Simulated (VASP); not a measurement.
Output of a VASP run:

**OSZICAR**
```
...
DAV:   7    -0.420165234734E+03    0.27710E-03   -0.19012E-04  1936   0.702E-02    0.873E-03
DAV:   8    -0.420165348614E+03   -0.11388E-03   -0.43747E-05  1552   0.372E-02    0.510E-03
DAV:   9    -0.420165160556E+03    0.18806E-03   -0.29561E-05  1424   0.311E-02    0.159E-03
DAV:  10    -0.420165299796E+03   -0.13924E-03   -0.97456E-06  1224   0.191E-02    0.139E-03
DAV:  11    -0.420165308530E+03   -0.87340E-05   -0.36689E-06  1136   0.131E-02
  11 F= -.42016531E+03 E0= -.42016531E+03  d E =-.686435E-02
       N       E                     dE             d eps       ncg     rms          rms(c)
DAV:   1    -0.420155188582E+03    0.10111E-01   -0.43568E+00  1800   0.801E+00    0.246E-01
DAV:   2    -0.420158168772E+03   -0.29802E-02   -0.10708E-01  2184   0.152E+00    0.115E-01
DAV:   3    -0.420165470440E+03   -0.73017E-02   -0.54502E-03  1920   0.379E-01    0.911E-02
DAV:   4    -0.420161886694E+03    0.35837E-02   -0.17338E-03  2120   0.231E-01    0.422E-02
DAV:   5    -0.420164551853E+03   -0.26652E-02   -0.22116E-03  2160   0.303E-01    0.154E-02
DAV:   6    -0.420165132222E+03   -0.58037E-03   -0.72975E-04  2040   0.143E-01    0.114E-02
DAV:   7    -0.420165549565E+03   -0.41734E-03   -0.64914E-05  1604   0.413E-02    0.656E-03
DAV:   8    -0.420165740767E+03   -0.19120E-03   -0.24523E-05  1356   0.308E-02    0.489E-03
DAV:   9    -0.420165709279E+03    0.31489E-04   -0.27668E-05  1364   0.300E-02    0.241E-03
DAV:  10    -0.420165471383E+03    0.23790E-03   -0.74161E-06  1172   0.204E-02    0.164E-03
DAV:  11    -0.420165522169E+03   -0.50786E-04   -0.24398E-06  1232   0.105E-02    0.104E-03
DAV:  12    -0.420165772740E+03   -0.25057E-03   -0.46776E-06  1140   0.132E-02    0.113E-03
DAV:  13    -0.420165816677E+03   -0.43937E-04   -0.19222E-06  1144   0.957E-03    0.956E-04
DAV:  14    -0.420165671807E+03    0.14487E-03   -0.33298E-06  1136   0.104E-02    0.567E-04
DAV:  15    -0.420165529124E+03    0.14268E-03   -0.25012E-06  1140   0.101E-02    0.388E-04
DAV:  16    -0.420165561771E+03   -0.32647E-04   -0.96985E-07  1120   0.722E-03    0.343E-04
DAV:  17    -0.420165491916E+03    0.69854E-04   -0.72483E-07  1152   0.595E-03    0.265E-04
DAV:  18    -0.420165475884E+03    0.16032E-04   -0.58119E-07  1128   0.530E-03    0.242E-04
DAV:  19    -0.420165489779E+03   -0.13895E-04   -0.33758E-07  1096   0.377E-03    0.124E-04
DAV:  20    -0.420165482539E+03    0.72398E-05   -0.46118E-07  1096   0.446E-03
  12 F= -.42016548E+03 E0= -.42016548E+03  d E =-.174008E-03
       N       E                     dE             d eps       ncg     rms          rms(c)
DAV:   1    -0.420163208972E+03    0.22808E-02   -0.11540E+00  1800   0.412E+00    0.126E-01
DAV:   2    -0.420164925896E+03   -0.17169E-02   -0.28604E-02  2152   0.801E-01    0.582E-02
DAV:   3    -0.420165862974E+03   -0.93708E-03   -0.20682E-03  1840   0.234E-01    0.466E-02
DAV:   4    -0.420165658579E+03    0.20439E-03   -0.48761E-04  2128   0.130E-01    0.225E-02
DAV:   5    -0.420165624660E+03    0.33919E-04   -0.57105E-04  2112   0.155E-01    0.830E-03
DAV:   6    -0.420165826165E+03   -0.20151E-03   -0.23267E-04  1840   0.825E-02    0.602E-03
DAV:   7    -0.420165863674E+03   -0.37509E-04   -0.30366E-05  1480   0.298E-02    0.306E-03
DAV:   8    -0.420165922340E+03   -0.58666E-04   -0.10362E-05  1208   0.191E-02    0.225E-03
DAV:   9    -0.420165853452E+03    0.68888E-04   -0.97192E-06  1196   0.182E-02    0.917E-04
DAV:  10    -0.420165862984E+03   -0.95313E-05   -0.26777E-06  1100   0.118E-02
  13 F= -.42016586E+03 E0= -.42016586E+03  d E =-.554453E-03
```

### OUTCAR
```
------------------------ aborting loop because EDIFF is reached ----------------------------------------
  FORCE on cell =-STRESS in cart. coord.  units (eV):
  Direction    XX          YY          ZZ          XY          YZ          ZX
  --------------------------------------------------------------------------------------
  Total       -4.5643956     -4.3740928     -3.8113748      0.0000000      0.0000000      0.0000000
  in kB      -10.7313879    -10.2839655     -8.9609547      0.0000000      0.0000000      0.0000000
  external PRESSURE =      -9.9921027 kB  Pullay stress =       0.0000000 kB
  volume of cell :      681.46
      direct lattice vectors                 reciprocal lattice vectors
     4.185606396  0.000000000  0.000000000     0.238914008  0.000000000  0.000000000
     0.000000000  5.919341726  0.000000000     0.000000000  0.168937704  0.000000000
     0.000000000  0.000000000 27.504652825     0.000000000  0.000000000  0.036357485
 POSITION                                       TOTAL-FORCE (eV/Angst)
 -----------------------------------------------------------------------------------
      0.00000      0.00000      8.61162        -0.000000      0.000000      0.026846
      2.09280      2.95967     10.46378        -0.000000      0.000000     -0.021930
      0.00000      0.00000     12.77364        -0.000000      0.000000      0.002388
      2.09280      2.95967     14.73101        -0.000000      0.000000     -0.002388
      0.00000      0.00000     17.04088        -0.000000      0.000000      0.021930
      2.09280      2.95967     18.89303        -0.000000      0.000000     -0.026846
      2.09280      1.39759      8.65347        -0.000000     -0.012113      0.000432
      0.00000      1.42221     10.48967        -0.000000     -0.011006      0.008397
      0.00000      4.49713     10.48967        -0.000000      0.011006      0.008397
      2.09280      4.52175      8.65347        -0.000000      0.012113      0.000432
      2.09280      1.47276     12.74364         0.000000      0.010794      0.019920
      0.00000      1.48691     14.76101        -0.000000     -0.010794     -0.019920
      0.00000      4.43243     14.76101        -0.000000      0.010794     -0.019920
      2.09280      4.44658     12.74364        -0.000000     -0.010794      0.019920
      2.09280      1.53746     17.01498        -0.000000      0.011006     -0.008397
      0.00000      1.56208     18.85118        -0.000000      0.012113     -0.000432
      0.00000      4.35726     18.85118        -0.000000     -0.012113     -0.000432
      2.09280      4.38188     17.01498        -0.000000     -0.011006     -0.008397
 -----------------------------------------------------------------------------------
    total drift:                                0.000000      0.000000      0.000000
  FREE ENERGIE OF THE ION-ELECTRON SYSTEM (eV)
  ---------------------------------------------------
  free  energy   TOTEN  =      -420.1658629835 eV

  energy  without entropy=     -420.1658629835  energy(sigma->0) =     -420.16586298

 reached required accuracy - stopping structural energy minimisation
```
(Selected blocks of OUTCAR.)

POSCAR:
```
PbF2(110) slab
1
    4.1856063956    -0.0000000000    -0.0000000000
   -0.0000000000     5.9193417263     0.0000000000
    0.0000000000     0.0000000000    27.5046528255
Pb F
6 12
Direct
  1.0000000000   0.0000000000   0.3109230980
  0.5000000000   0.5000000000   0.3846060774
  1.0000000000   0.0000000000   0.4621600188
  0.5000000000   0.5000000000   0.5378399812
  1.0000000000   0.0000000000   0.6153939226
  0.5000000000   0.5000000000   0.6890769020
  0.5000000000   0.2458712814   0.3103000493
  1.0000000000   0.2467859931   0.3852031990
  1.0000000000   0.7532140069   0.3852031990
  0.5000000000   0.7541287186   0.3103000493
  0.5000000000   0.2496212647   0.4620651622
  1.0000000000   0.2503787353   0.5379348378
  1.0000000000   0.7496212647   0.5379348378
  0.5000000000   0.7503787353   0.4620651622
  0.5000000000   0.2532140069   0.6147968010
  1.0000000000   0.2541287186   0.6896999507
  1.0000000000   0.7458712814   0.6896999507
  0.5000000000   0.7467859931   0.6147968010
```

Question: Write an INCAR and KPOINTS that could have produced this output.

Answer: This is not unique; one that fits is the input of the run itself, r2SCAN meta-GGA, plane waves, VASP's PBE PAW potentials (set 64).

KPOINTS:
```
Automatic mesh
0
Gamma
  5 4 1
0 0 0
```

INCAR:
```
# general
SYSTEM  = PbF2(110) slab
PREC    = Normal
ENCUT   = 450   # plane-wave cut-off (eV)
LREAL   = Auto   # projection in real space or not
LASPH   = .TRUE.   # aspherical one-centre terms

# electronic loop
EDIFF   = 1E-5   # SCF stop (eV)
NELM    = 100
NELMIN  = 4
ALGO    = Normal
LMAXMIX = 4   # l cut-off of mixed one-centre charges
LMIXTAU = .TRUE.

# smearing
ISMEAR  = 0   # Gaussian
SIGMA   = 0.05   # width (eV)

# functional
METAGGA = R2SCAN

# ions
IBRION  = 2
NSW     = 120   # most ionic steps
ISIF    = 2   # forces and stress, cell fixed
EDIFFG  = -0.03

# output
LWAVE   = .TRUE.
LCHARG  = .FALSE.

# other
LDIPOL  = .TRUE.
IDIPOL  = 3
DIPOL   = 0.5 0.5 0.5
```

POTCAR, in this order: Pb_d F (PBE.64 set). Program: vasp_std.

At this cut-off the stress carries a Pulay error, which pulls relaxed volumes low.

The cell is a thin slab with vacuum, built from PbF2 (fluorite, the β form): (110) face.
